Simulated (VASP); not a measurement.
Energy against volume of NbC (rock salt). All values below come from RPBE GGA, VASP's PBE PAW potentials (set 64) (plane waves; VASP). Numerical set-up: 520 eV cut-off, 14×14×14 Γ-centred mesh, first-order Methfessel-Paxton smearing of 0.10 eV, potentials Nb_sv C.

```json
[
 {"V (Å³/atom)": "10.718", "E (eV/atom)": "-9.73038"},
 {"V (Å³/atom)": "11.061", "E (eV/atom)": "-9.76204"},
 {"V (Å³/atom)": "11.403", "E (eV/atom)": "-9.77199"},
 {"V (Å³/atom)": "11.745", "E (eV/atom)": "-9.76340"}
]
```

Fit these four points and predict the energy of the run at 12.087 Å³/atom.

A cubic in V^(−2/3), the third-order Birch-Murnaghan form, passes through the four points with V0 = 11.41 Å³/atom and B0 = 289 GPa, and gives -9.7389 eV/atom there. The run gave -9.7389 eV/atom, -0.1 meV/atom from the fit; all five points give B0 = 289 GPa.

The compound is NbC in the rock salt structure. It was relaxed first.
